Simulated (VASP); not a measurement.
OSZICAR of a VASP run on Sb (a7):

**OSZICAR**
```
       N       E                     dE             d eps       ncg     rms          rms(c)
DAV:   1     0.315889121247E+02    0.31589E+02   -0.31310E+03   792   0.700E+02
DAV:   2    -0.706250474305E+01   -0.38651E+02   -0.38002E+02  1196   0.111E+02
DAV:   3    -0.828447535075E+01   -0.12220E+01   -0.12210E+01   942   0.248E+01
DAV:   4    -0.829438860342E+01   -0.99133E-02   -0.99111E-02   947   0.266E+00
DAV:   5    -0.829448494631E+01   -0.96343E-04   -0.96342E-04   931   0.255E-01    0.280E+00
DAV:   6    -0.829473772014E+01   -0.25277E-03   -0.20796E-03   853   0.413E-01    0.168E+00
DAV:   7    -0.829477714691E+01   -0.39427E-04   -0.54534E-03   816   0.645E-01    0.875E-02
DAV:   8    -0.829490365082E+01   -0.12650E-03   -0.15174E-04   926   0.964E-02    0.202E-02
DAV:   9    -0.829493012673E+01   -0.26476E-04   -0.35223E-05   809   0.446E-02    0.444E-03
DAV:  10    -0.829493096040E+01   -0.83367E-06   -0.29345E-06   951   0.115E-02
   1 F= -.82949310E+01 E0= -.82949309E+01  d E =-.829493E+01
       N       E                     dE             d eps       ncg     rms          rms(c)
DAV:   1    -0.829503563237E+01   -0.10551E-03   -0.17902E-03   843   0.254E-01    0.237E-02
DAV:   2    -0.829501993744E+01    0.15695E-04   -0.51788E-05   854   0.533E-02    0.136E-02
DAV:   3    -0.829501397035E+01    0.59671E-05   -0.28439E-05   912   0.294E-02    0.275E-03
DAV:   4    -0.829501416205E+01   -0.19169E-06   -0.15825E-06   567   0.977E-03
   2 F= -.82950142E+01 E0= -.82950141E+01  d E =-.832016E-04
       N       E                     dE             d eps       ncg     rms          rms(c)
DAV:   1    -0.829504200084E+01   -0.28030E-04   -0.88748E-04   843   0.179E-01    0.161E-02
DAV:   2    -0.829503393203E+01    0.80688E-05   -0.26003E-05   853   0.377E-02    0.924E-03
DAV:   3    -0.829503102520E+01    0.29068E-05   -0.14599E-05   912   0.211E-02    0.206E-03
DAV:   4    -0.829503114530E+01   -0.12010E-06   -0.79464E-07   405   0.706E-03
   3 F= -.82950311E+01 E0= -.82950311E+01  d E =-.100185E-03
       N       E                     dE             d eps       ncg     rms          rms(c)
DAV:   1    -0.829506681856E+01   -0.35793E-04   -0.18182E-03   820   0.246E-01    0.235E-02
DAV:   2    -0.829505700060E+01    0.98180E-05   -0.45847E-05   818   0.520E-02    0.141E-02
DAV:   3    -0.829504811352E+01    0.88871E-05   -0.18991E-05   874   0.242E-02    0.350E-03
DAV:   4    -0.829504813180E+01   -0.18275E-07   -0.44366E-07   409   0.551E-03
   4 F= -.82950481E+01 E0= -.82950481E+01  d E =-.169865E-04
```

**Question.** Which electronic solver shows in the log?

**Answer.** It is blocked Davidson (ALGO = Normal, or the opening steps of other solvers). The INCAR had ALGO = Normal.

**Question.** Can the final energy be trusted as converged?

**Answer.** The calculation finished and met its thresholds. It stopped with EDIFF = 1E-6, NELM = 100, NSW = 60 and EDIFFG = -0.01 after 4 ionic steps (PBE GGA, plane waves, VASP's PBE PAW potentials (set 64)).

The compound is Sb in the a7 structure. This run relaxes it. Symmetry was kept, so distortions that lower it aren't found. The start is the result of an earlier pass.
